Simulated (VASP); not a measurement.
Data:

```
CELL_PARAMETERS angstrom
      6.60217     0.00000    -0.00433
      0.00000     6.66174     0.00000
     -2.58536     0.00000     7.84820
ATOMIC_POSITIONS crystal
  Sr 0.28395 0.75000 0.95160
  Sr 0.71605 0.25000 0.04840
  Sr 0.22488 0.75000 0.42930
  Sr 0.77512 0.25000 0.57070
  Si 0.72053 0.75000 0.79660
  Si 0.27947 0.25000 0.20340
  S  0.88582 0.75000 0.06152
  S  0.11418 0.25000 0.93848
  S  0.91604 0.75000 0.63529
  S  0.08396 0.25000 0.36471
  S  0.50973 0.50181 0.73696
  S  0.49027 0.49819 0.26304
  S  0.49027 0.00181 0.26304
  S  0.50973 0.99819 0.73696
```

These are r2SCAN meta-GGA, VASP's PBE PAW potentials (set 64) (plane waves; VASP 6.6.1) values and carry that method's errors. Settings: LREAL = Auto, 400 eV cut-off, 4×4×3 Γ-centred mesh, tetrahedra with Blöchl corrections, potentials Sr_sv Si S.

**Question.** Tabulate the total density of states (states/eV per cell) against energy (eV; zero at the valence-band maximum or, without a gap, the Fermi level).

**Answer.** 
(E (eV), DOS (states/eV)): (-9.97, 0.00); (-9.31, 0.00); (-8.54, 0.00); (-7.88, 0.00); (-7.11, 0.00); (-6.45, 0.87); (-5.79, 0.00); (-5.03, 0.00); (-4.37, 0.00); (-3.71, 18.1); (-2.94, 0.09); (-2.28, 9.14); (-1.62, 11.4); (-0.85, 18.4); (-0.19, 5.22); (0.58, 0.00); (1.24, 0.00); (1.89, 0.00); (2.66, 0.00); (3.32, 0.00); (4.09, 7.05); (4.75, 9.71)The table stops here because the run holds only 9 empty bands, too few to give the density of states higher up.
Within 2 eV below the valence-band maximum the largest weight inside VASP's projection spheres is S p.

The structure comes from a computed database's Sr2SiS4 entry (P2_1/m); how it stands against other phases isn't given here. It was relaxed first.
